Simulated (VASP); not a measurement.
OSZICAR of a VASP run on MoSe2 (2H layered):

### OSZICAR
```
       N       E                     dE             d eps       ncg     rms          rms(c)
DAV:   1     0.327304566874E+03    0.32730E+03   -0.25874E+04  2320   0.130E+03
DAV:   2    -0.102621458898E+03   -0.42993E+03   -0.41862E+03  2442   0.359E+02
DAV:   3    -0.130838981970E+03   -0.28218E+02   -0.27833E+02  2446   0.784E+01
DAV:   4    -0.131717128548E+03   -0.87815E+00   -0.87250E+00  2536   0.126E+01
DAV:   5    -0.131742385067E+03   -0.25257E-01   -0.25226E-01  2576   0.188E+00    0.288E+01
DAV:   6    -0.108374939238E+03    0.23367E+02   -0.19479E+01  2334   0.292E+01    0.743E+00
DAV:   7    -0.114464846166E+03   -0.60899E+01   -0.78814E+00  2284   0.135E+01    0.528E+00
DAV:   8    -0.114723375412E+03   -0.25853E+00   -0.17571E+00  2546   0.739E+00    0.192E+00
DAV:   9    -0.115336545559E+03   -0.61317E+00   -0.24844E-01  2440   0.317E+00    0.117E+00
DAV:  10    -0.114754760176E+03    0.58179E+00   -0.13773E-01  2442   0.286E+00    0.390E-01
DAV:  11    -0.114208939889E+03    0.54582E+00   -0.10701E-01  2128   0.216E+00    0.225E-01
DAV:  12    -0.113949303315E+03    0.25964E+00   -0.12510E-01  2178   0.217E+00    0.188E-01
DAV:  13    -0.113944273133E+03    0.50302E-02   -0.19054E-03  2610   0.195E-01    0.207E-01
DAV:  14    -0.113812140312E+03    0.13213E+00   -0.23982E-02  2136   0.108E+00    0.229E-01
DAV:  15    -0.113986334346E+03   -0.17419E+00   -0.17888E-01  2046   0.275E+00    0.402E-01
DAV:  16    -0.114160971388E+03   -0.17464E+00   -0.63941E-02  2096   0.164E+00    0.593E-01
DAV:  17    -0.114152749693E+03    0.82217E-02   -0.53708E-03  2388   0.439E-01    0.563E-01
DAV:  18    -0.114153108263E+03   -0.35857E-03   -0.28644E-04  2322   0.928E-02    0.523E-01
DAV:  19    -0.114155810571E+03   -0.27023E-02   -0.51945E-03  2358   0.322E-01    0.287E-01
DAV:  20    -0.114157247369E+03   -0.14368E-02   -0.12406E-03  2116   0.215E-01    0.226E-01
DAV:  21    -0.114157662871E+03   -0.41550E-03   -0.78394E-04  2246   0.140E-01    0.112E-01
DAV:  22    -0.114157909689E+03   -0.24682E-03   -0.16505E-03  2246   0.204E-01    0.695E-02
DAV:  23    -0.114158186936E+03   -0.27725E-03   -0.22426E-04  2168   0.915E-02    0.257E-02
DAV:  24    -0.114158252328E+03   -0.65393E-04   -0.71534E-05  2420   0.435E-02    0.298E-02
DAV:  25    -0.114158267634E+03   -0.15306E-04   -0.11967E-05  1996   0.220E-02    0.240E-02
DAV:  26    -0.114158278024E+03   -0.10390E-04   -0.77219E-06  1932   0.205E-02    0.217E-02
DAV:  27    -0.114158277217E+03    0.80695E-06   -0.58255E-06  2114   0.109E-02
   1 F= -.11415828E+03 E0= -.11415828E+03  d E =-.423536E-11  mag=     0.0000    -0.0000     0.0000
       N       E                     dE             ncg
       N       E                     dE             ncg
       N       E                     dE             ncg
```

Which electronic solver shows in the log?

It is blocked Davidson (ALGO = Normal, or the opening steps of other solvers). The INCAR had ALGO = Normal.

How was spin treated?

With non-collinear spinors: mag has three components.

Can the final energy be trusted as converged?

The run converged. It stopped with EDIFF = 1E-6, NELM = 100 (r2SCAN meta-GGA with spin-orbit coupling, plane waves, VASP's PBE PAW potentials (set 64)).

The compound is MoSe2 in the 2H layered structure. It was relaxed first, which changed the volume by +6 %.
